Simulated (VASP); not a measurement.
Method: PBE GGA, VASP's PBE PAW potentials (set 64) (plane waves; VASP).

A VASP calculation is set up with these files.

KPOINTS:
```
K-points
0
G
 8 8 1
0 0 0
```

**INCAR**
```
LCHARG=F
NELM=100   ! most electronic steps
EDIFF=1E-5   ! SCF stop (eV)
LWAVE=T
NSW=120   ! most ionic steps
ENCUT=400   ! plane-wave cut-off (eV)
GGA=PE   ! PBE
LDIPOL=T
LASPH=T
SYSTEM=Ir(210) slab
IBRION=2   ! conjugate gradients
ISMEAR=1   ! Methfessel-Paxton
EDIFFG=-0.03   ! ionic stop
SIGMA=0.1   ! width (eV)
ISIF=2
DIPOL=0.5 0.5 0.5
PREC=Normal
LREAL=F
IDIPOL=3
NELMIN=4
ALGO=Normal
LMAXMIX=6   ! l cut-off of mixed one-centre charges
```

### POSCAR
```
Ir(210) slab
1.0
  4.7420032042   0.0000000000   0.0000000000
  3.1613358056   3.5344803637   0.0000000000
  0.0000000000   0.0000000000  25.5135435146
Ir
12
Cartesian
  2.7690429153   1.2383535362   8.1594507090
  5.1515413217   2.3038391270   8.9078275941
  7.5388599802   3.3714803998   9.6360871982
  1.9399556672   0.8675744775  10.6207030222
  4.3153348652   1.9298762618  11.4766074764
  6.7219674633   3.0061549903  12.3035001971
  1.1813715465   0.5283253734  13.2100433175
  3.5880041446   1.6046041019  14.0369360382
  5.9633833426   2.6669058862  14.8928404924
  0.3644790296   0.1629999639  15.8774563164
  2.7517976881   1.2306412367  16.6057159205
  5.1342960945   2.2961268275  17.3540928056
```

POTCAR, in this order: Ir (PBE.64 set). Program: vasp_std.

The run wrote:

File OUTCAR:
```
 ion  position               nearest neighbor table
   1  0.350  0.350  0.320-   3 2.59   3 2.59   4 2.62   2 2.69   2 2.69   2 2.72
   2  0.652  0.652  0.349-   3 2.69   3 2.69   1 2.69   1 2.69   4 2.71   4 2.71   3 2.71   1 2.72
                             5 2.73
   3  0.954  0.954  0.378-   1 2.59   1 2.59   2 2.69   2 2.69   4 2.71   2 2.71   5 2.79   5 2.79
                             6 2.81   4 2.82   4 2.82
   4  0.245  0.245  0.416-   1 2.62   2 2.71   2 2.71   3 2.71   7 2.72   6 2.72   6 2.72   5 2.73
                             5 2.73   5 2.74   3 2.82   3 2.82
   5  0.546  0.546  0.450-   8 2.68   6 2.70   6 2.70   2 2.73   4 2.73   4 2.73   4 2.74   7 2.75
                             7 2.75   6 2.76   3 2.79   3 2.79
   6  0.851  0.851  0.482-   5 2.70   5 2.70   9 2.72   4 2.72   4 2.72   7 2.74   8 2.75   8 2.75
                             7 2.76   7 2.76   5 2.76   3 2.81
   7  0.149  0.149  0.518-   8 2.70   8 2.70   4 2.72   9 2.72   9 2.72   6 2.74   5 2.75   5 2.75
                             6 2.76   6 2.76   8 2.76  10 2.81
   8  0.454  0.454  0.550-   5 2.68   7 2.70   7 2.70  11 2.73   9 2.73   9 2.73   9 2.74   6 2.75
                             6 2.75   7 2.76  10 2.79  10 2.79
   9  0.755  0.755  0.584-  12 2.62  11 2.71  11 2.71  10 2.71   6 2.72   7 2.72   7 2.72   8 2.73
                             8 2.73   8 2.74  10 2.82  10 2.82
  10  0.046  0.046  0.622-  12 2.59  12 2.59  11 2.69  11 2.69   9 2.71  11 2.71   8 2.79   8 2.79
                             7 2.81   9 2.82   9 2.82
  11  0.348  0.348  0.651-  10 2.69  10 2.69  12 2.69  12 2.69   9 2.71   9 2.71  10 2.71  12 2.72
                             8 2.73
  12  0.650  0.650  0.680-  10 2.59  10 2.59   9 2.62  11 2.69  11 2.69  11 2.72
  LATTYP: Found a base centered orthorhombic cell.
 ALAT       =     3.8718291370
 B/A-ratio  =     2.2360681955
 C/A-ratio  =     6.5895323920
 Subroutine PRICEL returns:
 Original cell was already a primitive cell.
 Subroutine GETGRP returns: Found  4 space group operations
The static configuration has the point symmetry C_2h.
The dynamic configuration has the point symmetry C_2h.
 Subroutine INISYM returns: Found  4 space group operations
 Subroutine IBZKPT returns following result:
 Found     21 irreducible k-points:

 Following reciprocal coordinates:
            Coordinates               Weight
  0.000000  0.000000  0.000000      1.000000
  0.125000  0.000000  0.000000      4.000000
  0.250000  0.000000  0.000000      4.000000
  0.375000  0.000000  0.000000      4.000000
  0.500000  0.000000  0.000000      2.000000
  0.125000  0.125000  0.000000      2.000000
  0.250000  0.125000  0.000000      4.000000
  0.375000  0.125000  0.000000      4.000000
  0.500000  0.125000  0.000000      4.000000
 -0.375000  0.125000  0.000000      4.000000
 -0.250000  0.125000  0.000000      4.000000
 -0.125000  0.125000  0.000000      2.000000
  0.250000  0.250000  0.000000      2.000000
  0.375000  0.250000  0.000000      4.000000
  0.500000  0.250000  0.000000      4.000000
 -0.375000  0.250000  0.000000      4.000000
 -0.250000  0.250000  0.000000      2.000000
  0.375000  0.375000  0.000000      2.000000
  0.500000  0.375000  0.000000      4.000000
 -0.375000  0.375000  0.000000      2.000000
  0.500000  0.500000  0.000000      1.000000
   k-points           NKPTS =     21   k-points in BZ     NKDIM =     21   number of bands    NBANDS=     64
   number of dos      NEDOS =    301   number of ions     NIONS =     12
   total plane-waves  NPLWV =  72576
   dimension x,y,z NGX =    24 NGY =   24 NGZ =  126
   dimension x,y,z NGXF=    48 NGYF=   48 NGZF=  252
   ions per type =              12
   PREC   = normal    normal or accurate (medium, high low for compatibility)
   ISTART =      0    job   : 0-new  1-cont  2-samecut
   ICHARG =      2    charge: 1-file 2-atom 10-const
   ISPIN  =      1    spin polarized calculation?
   LNONCOLLINEAR =      F non collinear calculations
   LSORBIT =      F    spin-orbit coupling
   INIWAV =      1    electr: 0-lowe 1-rand  2-diag
   ENCUT  =  400.0 eV  29.40 Ry    5.42 a.u.   7.73  7.73 41.61*2*pi/ulx,y,z
   NELM   =    100;   NELMIN=  4; NELMDL= -5     # of ELM steps
   EDIFF  = 0.1E-04   stopping-criterion for ELM
...
```

OSZICAR:
```
       N       E                     dE             d eps       ncg     rms          rms(c)
DAV:   1     0.941978774315E+03    0.94198E+03   -0.39192E+04  2688   0.120E+03
DAV:   2    -0.709681821609E+01   -0.94908E+03   -0.88747E+03  2784   0.418E+02
DAV:   3    -0.994646863146E+02   -0.92368E+02   -0.86035E+02  3720   0.115E+02
DAV:   4    -0.106081235498E+03   -0.66165E+01   -0.61866E+01  3784   0.300E+01
DAV:   5    -0.106419238605E+03   -0.33800E+00   -0.32805E+00  4040   0.542E+00    0.450E+01
DAV:   6    -0.102386667210E+03    0.40326E+01   -0.19761E+01  4000   0.276E+01    0.259E+01
DAV:   7    -0.151394265490E+03   -0.49008E+02   -0.22615E+02  5176   0.114E+02    0.623E+01
DAV:   8    -0.114614494082E+03    0.36780E+02   -0.57957E+01  4816   0.472E+01    0.320E+01
DAV:   9    -0.101841492297E+03    0.12773E+02   -0.42427E+01  4736   0.524E+01    0.137E+01
DAV:  10    -0.997630099462E+02    0.20785E+01   -0.13833E+01  4440   0.225E+01    0.393E+00
DAV:  11    -0.999115478265E+02   -0.14854E+00   -0.17449E+00  4304   0.753E+00    0.376E+00
DAV:  12    -0.998633534373E+02    0.48194E-01   -0.30250E-01  4384   0.488E+00    0.289E+00
DAV:  13    -0.999016778789E+02   -0.38324E-01   -0.23243E-01  4720   0.316E+00    0.272E+00
DAV:  14    -0.998575502667E+02    0.44128E-01   -0.94649E-02  4776   0.208E+00    0.144E+00
DAV:  15    -0.998516129908E+02    0.59373E-02   -0.25304E-02  4432   0.121E+00    0.116E+00
DAV:  16    -0.998484341400E+02    0.31789E-02   -0.97153E-03  4472   0.764E-01    0.953E-01
DAV:  17    -0.998469938586E+02    0.14403E-02   -0.16097E-03  4248   0.264E-01    0.731E-01
DAV:  18    -0.998453427159E+02    0.16511E-02   -0.17947E-03  4488   0.301E-01    0.482E-01
DAV:  19    -0.998443610753E+02    0.98164E-03   -0.21015E-03  4472   0.297E-01    0.228E-01
DAV:  20    -0.998443504536E+02    0.10622E-04   -0.14309E-04  3232   0.715E-02    0.203E-01
DAV:  21    -0.998442313004E+02    0.11915E-03   -0.17460E-04  3952   0.914E-02    0.837E-02
DAV:  22    -0.998442597861E+02   -0.28486E-04   -0.28093E-04  4456   0.106E-01    0.747E-02
DAV:  23    -0.998442887519E+02   -0.28966E-04   -0.29961E-05  1952   0.400E-02    0.758E-02
DAV:  24    -0.998442914281E+02   -0.26762E-05   -0.25548E-05  1920   0.300E-02
   1 F= -.99844291E+02 E0= -.99844136E+02  d E =-.998443E+02
       N       E                     dE             d eps       ncg     rms          rms(c)
DAV:   1    -0.998453567879E+02   -0.10680E-02   -0.54571E-01  2696   0.242E+00    0.992E-02
DAV:   2    -0.998462583219E+02   -0.90153E-03   -0.92502E-03  4112   0.549E-01    0.148E-01
DAV:   3    -0.998461347932E+02    0.12353E-03   -0.57199E-04  4256   0.184E-01    0.986E-02
DAV:   4    -0.998461247085E+02    0.10085E-04   -0.41206E-05  2488   0.483E-02    0.945E-02
DAV:   5    -0.998462220279E+02   -0.97319E-04   -0.55789E-04  4624   0.144E-01    0.105E-01
DAV:   6    -0.998461037182E+02    0.11831E-03   -0.72232E-04  4872   0.194E-01    0.521E-02
DAV:   7    -0.998460843468E+02    0.19371E-04   -0.96071E-05  3496   0.758E-02    0.167E-02
DAV:   8    -0.998460841039E+02    0.24291E-06   -0.10969E-05  1568   0.258E-02
   2 F= -.99846084E+02 E0= -.99845809E+02  d E =-.179268E-02
       N       E                     dE             d eps       ncg     rms          rms(c)
DAV:   1    -0.998461680527E+02   -0.83706E-04   -0.63941E-02  2688   0.829E-01    0.335E-02
DAV:   2    -0.998462797233E+02   -0.11167E-03   -0.10878E-03  4000   0.183E-01    0.593E-02
DAV:   3    -0.998462678403E+02    0.11883E-04   -0.81143E-05  3128   0.688E-02    0.349E-02
DAV:   4    -0.998462673974E+02    0.44289E-06   -0.24087E-05  1952   0.449E-02
   3 F= -.99846267E+02 E0= -.99845941E+02  d E =-.197597E-02
       N       E                     dE             d eps       ncg     rms          rms(c)
DAV:   1    -0.998467150876E+02   -0.44725E-03   -0.26921E-01  2688   0.169E+00    0.809E-02
DAV:   2    -0.998473996882E+02   -0.68460E-03   -0.53718E-03  4272   0.454E-01    0.165E-01
DAV:   3    -0.998470910058E+02    0.30868E-03   -0.16467E-03  4704   0.312E-01    0.106E-01
DAV:   4    -0.998470596029E+02    0.31403E-04   -0.10260E-04  3344   0.686E-02    0.832E-02
DAV:   5    -0.998470436859E+02    0.15917E-04   -0.50442E-05  2632   0.585E-02    0.718E-02
DAV:   6    -0.998470147263E+02    0.28960E-04   -0.22350E-04  4368   0.102E-01    0.237E-02
DAV:   7    -0.998470089664E+02    0.57599E-05   -0.31999E-05  1960   0.519E-02
   4 F= -.99847009E+02 E0= -.99846672E+02  d E =-.741569E-03
```

### OUTCAR
```
------------------------ aborting loop because EDIFF is reached ----------------------------------------
  FORCE on cell =-STRESS in cart. coord.  units (eV):
  Direction    XX          YY          ZZ          XY          YZ          ZX
  --------------------------------------------------------------------------------------
  Total       -7.3716066     -5.5492560     -0.5195240     -1.0187251     -0.1820572     -0.4070921
  in kB      -27.6194189    -20.7915633     -1.9465163     -3.8168878     -0.6821191     -1.5252642
  external PRESSURE =     -16.7858328 kB  Pullay stress =       0.0000000 kB
  volume of cell :      427.62
      direct lattice vectors                 reciprocal lattice vectors
     4.742003204  0.000000000  0.000000000     0.210881342 -0.188618034  0.000000000
     3.161335806  3.534480364  0.000000000     0.000000000  0.282927021  0.000000000
     0.000000000  0.000000000 25.513543515     0.000000000  0.000000000  0.039194869
 POSITION                                       TOTAL-FORCE (eV/Angst)
 -----------------------------------------------------------------------------------
      2.77039      1.23896      8.16053         0.017972      0.008037      0.020859
      5.15323      2.30460      8.91360         0.015698      0.007020      0.009827
      7.54159      3.37270      9.64490         0.004059      0.001815      0.020955
      1.94261      0.86876     10.62243         0.019006      0.008500      0.008383
      4.31877      1.93141     11.47665         0.000553      0.000247      0.007367
      6.72077      3.00562     12.31100         0.005485      0.002453     -0.011571
      1.18257      0.52886     13.20255        -0.005485     -0.002453      0.011571
      3.58457      1.60307     14.03689        -0.000553     -0.000247     -0.007367
      5.96073      2.66572     14.89111        -0.019006     -0.008500     -0.008383
      0.36175      0.16178     15.86865        -0.004059     -0.001815     -0.020955
      2.75011      1.22989     16.59995        -0.015698     -0.007020     -0.009827
      5.13295      2.29552     17.35301        -0.017972     -0.008037     -0.020859
 -----------------------------------------------------------------------------------
    total drift:                               -0.000000     -0.000000      0.000000
  FREE ENERGIE OF THE ION-ELECTRON SYSTEM (eV)
  ---------------------------------------------------
  free  energy   TOTEN  =       -99.8470089664 eV

  energy  without entropy=      -99.8459981733  energy(sigma->0) =      -99.84667204

 reached required accuracy - stopping structural energy minimisation
```
(Selected blocks of OUTCAR.)

**CONTCAR**
```
Ir(210) slab
   1.00000000000000
     4.7420032042000004    0.0000000000000000    0.0000000000000000
     3.1613358055999998    3.5344803637000002    0.0000000000000000
     0.0000000000000000    0.0000000000000000   25.5135435145999985
  Ir
    12
Direct
     0.3505344170656489    0.3505344170656489    0.3198509255846886
     0.6520322257132515    0.6520322257132515    0.3493672068049395
     0.9542285854988362    0.9542285854988362    0.3780304234149010
     0.2457962020100740    0.2457962020100740    0.4163447452022326
     0.5464482289876370    0.5464482289876370    0.4498259168324691
     0.8503712228906674    0.8503712228906674    0.4825278648755567
     0.1496287771093326    0.1496287771093326    0.5174721351244433
     0.4535517710123630    0.4535517710123630    0.5501740831675309
     0.7542037979899260    0.7542037979899260    0.5836552547977675
     0.0457714145011639    0.0457714145011639    0.6219695765850919
     0.3479677742867485    0.3479677742867485    0.6506327931950605
     0.6494655829343510    0.6494655829343510    0.6801490744153115
```

The cell is a thin slab with vacuum, built from Ir (fcc): (210) face.
